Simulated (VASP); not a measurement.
Method: PBE GGA, VASP's PBE PAW potentials (set 64) (plane waves; VASP).

Input for VASP

INCAR:
```
SYSTEM=Mg2Ge
PREC=Accurate; ENCUT=400; LREAL=.False.
LASPH=.True.
EDIFF=1E-6; NELM=100; ALGO=Normal
LMAXMIX=4
ISMEAR=0; SIGMA=0.05
GGA=PE
ISIF=2
LWAVE=.False.; LCHARG=.False.
```

### POSCAR
```
Mg2Ge
1
    0.0000000000     3.2589000000     3.2589000000
    3.2589000000     0.0000000000     3.2589000000
    3.2589000000     3.2589000000     0.0000000000
Mg Ge
2 1
Direct
  0.2500000000   0.2500000000   0.2500000000
  0.7500000000   0.7500000000   0.7500000000
  0.0000000000   0.0000000000   0.0000000000
```

KPOINTS:
```
Automatic mesh
0
Gamma
3 3 3
0 0 0
```

POTCAR, in this order: Mg Ge_d (PBE.64 set). Program: vasp_std.

Output

### OSZICAR
```
       N       E                     dE             d eps       ncg     rms          rms(c)
DAV:   1     0.756653503238E+02    0.75665E+02   -0.81493E+03   104   0.197E+03
DAV:   2     0.164677702436E+01   -0.74019E+02   -0.72100E+02   104   0.389E+02
DAV:   3    -0.808841778409E+01   -0.97352E+01   -0.96906E+01   129   0.963E+01
DAV:   4    -0.840294328455E+01   -0.31453E+00   -0.31448E+00   114   0.185E+01
DAV:   5    -0.841099615042E+01   -0.80529E-02   -0.80528E-02   129   0.305E+00    0.349E+00
DAV:   6    -0.787587908103E+01    0.53512E+00   -0.79829E-01   129   0.506E+00    0.184E+00
DAV:   7    -0.776848099919E+01    0.10740E+00   -0.42935E-01   124   0.428E+00    0.618E-01
DAV:   8    -0.777189777850E+01   -0.34168E-02   -0.33511E-02   119   0.273E+00    0.155E-01
DAV:   9    -0.777200834255E+01   -0.11056E-03   -0.17618E-03   104   0.759E-01    0.317E-02
DAV:  10    -0.777207982292E+01   -0.71480E-04   -0.96161E-05   124   0.128E-01    0.156E-02
DAV:  11    -0.777210575483E+01   -0.25932E-04   -0.44207E-05   104   0.676E-02    0.475E-03
DAV:  12    -0.777210582649E+01   -0.71661E-07   -0.19787E-06   110   0.182E-02
   1 F= -.77721058E+01 E0= -.77721058E+01  d E =-.350521E-18
```

**OUTCAR**
```
------------------------ aborting loop because EDIFF is reached ----------------------------------------
  FORCE on cell =-STRESS in cart. coord.  units (eV):
  Direction    XX          YY          ZZ          XY          YZ          ZX
  --------------------------------------------------------------------------------------
  Total       -1.1219325     -1.1219325     -1.1219325      0.0000000      0.0000000      0.0000000
  in kB      -25.9677445    -25.9677445    -25.9677445      0.0000000      0.0000000      0.0000000
  external PRESSURE =     -25.9677445 kB  Pullay stress =       0.0000000 kB
  volume of cell :       69.22
      direct lattice vectors                 reciprocal lattice vectors
     0.000000000  3.258900000  3.258900000    -0.153426003  0.153426003  0.153426003
     3.258900000  0.000000000  3.258900000     0.153426003 -0.153426003  0.153426003
     3.258900000  3.258900000  0.000000000     0.153426003  0.153426003 -0.153426003
  FREE ENERGIE OF THE ION-ELECTRON SYSTEM (eV)
  ---------------------------------------------------
  free  energy   TOTEN  =        -7.7721058265 eV

  energy  without entropy=       -7.7721058265  energy(sigma->0) =       -7.77210583
```
(Selected blocks of OUTCAR.)

The compound is Mg2Ge in the antifluorite structure. The cell was not relaxed at this level. The k-mesh is coarse (spacing up to 0.56 per Å, 2π included), so the numbers may not be converged in it. The run is one of a series of settings (KPOINTS 3×3×3 Γ-centred mesh against the base run), some of them coarse on purpose.
